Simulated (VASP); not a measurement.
A run of VASP 6.6.1:

INCAR

```
SYSTEM = LiIrF5
ALGO = Normal
EDIFF = 1E-6
ENCUT = 520
GGA = PE
ISIF = 2
ISMEAR = -1
LASPH = .True.
LCHARG = .True.
LDAU = .True.
LDAUJ = 0 0 0
LDAUL = -1 2 -1
LDAUPRINT = 1
LDAUTYPE = 2
LDAUU = 0 5 0
LELF = .True.
LMAXMIX = 4
LREAL = .False.
LVHAR = .True.
LWAVE = .False.
NBANDS = 32
NELM = 150
PREC = Accurate
SIGMA = 0.05
```

KPOINTS

```
k-points
0
Gamma
  4 4 3
  0 0 0
```

POSCAR

```
LiIrF5
1.0
    2.5795800000      4.4135230000     -0.0034800000
   -2.5988240000      4.4246330000      0.0159470000
   -2.6098420000      1.4850370000      4.5837180000
Li Ir F
1 1 5
Direct
    0.4938853340      0.0052517218      0.4556955667
    0.9935438844      0.9650782563      0.0014236107
    0.2559634924      0.1481143112      0.7867492664
    0.6006502241      0.4481104492      0.7738212179
    0.7219292000      0.8696022064      0.2766646568
    0.3777563726      0.5020903717      0.2682121276
    0.0808483155      0.1749801120      0.2033480123
```

Potentials or basis: VASP PAW PBE potentials, release 64 (Li_sv, Ir, F).

Command:

```bash
$ cat potpaw_PBE.64/Li_sv/POTCAR potpaw_PBE.64/Ir/POTCAR potpaw_PBE.64/F/POTCAR > POTCAR
$ mpirun -np 1 vasp_std > vasp.out
```

Hardware: 1 thread of Intel(R) Xeon(R) Platinum 8488C (Sapphire Rapids), with other jobs on the host.

Problem. How long does it take, and how much memory?

Solution. Run time: 110 s on 1 thread of Intel(R) Xeon(R) Platinum 8488C (Sapphire Rapids), with other jobs on the host, peak memory 0.28 GiB. Counts: scf iterations 21, k points 26.
